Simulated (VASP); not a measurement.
Method: PBE GGA, VASP's PBE PAW potentials (set 64) (plane waves; VASP).

VASP input:

**INCAR**
```
SYSTEM = AuZn
PREC = Accurate
ENCUT = 480
EDIFF = 1E-7
NELM = 100
ALGO = Normal
LREAL = .FALSE.
LASPH = .TRUE.
ISMEAR = 1
SIGMA = 0.1
GGA = PE
LMAXMIX = 6
LWAVE = .FALSE.
LCHARG = .FALSE.
ISIF = 2
```

KPOINTS:
```
Automatic mesh
0
Gamma
10 10 10
0 0 0
```

**POSCAR**
```
AuZn
1
    3.1830936767     0.0000000000     0.0000000000
    0.0000000000     3.1830936767     0.0000000000
    0.0000000000     0.0000000000     3.1830936767
Zn Au
1 1
Direct
  0.5000000000   0.5000000000   0.5000000000
  0.0471239666   0.0000000000   0.0000000000
```

POTCAR, in this order: Zn Au (PBE.64 set). Program: vasp_std.

Unless said otherwise, spin-orbit coupling is left out, though it shifts the bands of the heavy elements here.

Problem. Estimate the energy per atom (σ→0), pressure, largest force, band gap (on the k-mesh).

Solution. 
| Quantity | Value |
|---|---|
| energy per atom (σ→0) | -2.358 eV/atom |
| band gap (on the k-mesh) | none (metal, semimetal or under 0.01 eV) |
| pressure | 1.31 GPa |
| largest force | 0.457 eV/Å |

File OSZICAR:
```
...
DAV:   7    -0.472376371917E+01    0.24711E-01   -0.34627E-02  5222   0.416E+00    0.274E+00
DAV:   8    -0.471558611658E+01    0.81776E-02   -0.10903E-02  4404   0.123E+00    0.153E-01
DAV:   9    -0.471561022972E+01   -0.24113E-04   -0.44125E-04  4210   0.247E-01    0.774E-02
DAV:  10    -0.471561922130E+01   -0.89916E-05   -0.65520E-05  4789   0.128E-01    0.174E-02
DAV:  11    -0.471561984333E+01   -0.62203E-06   -0.16443E-05  4417   0.103E-01    0.672E-03
DAV:  12    -0.471561950740E+01    0.33593E-06   -0.12404E-06  4879   0.321E-02    0.244E-03
DAV:  13    -0.471561944305E+01    0.64347E-07   -0.94341E-08  2156   0.362E-03
   1 F= -.47156194E+01 E0= -.47154609E+01  d E =-.475481E-03
```

The compound is AuZn in the CsCl type structure. This cell was strained or had an atom moved on purpose. The electron count is odd and the run is not spin-polarised, which forces a metal.
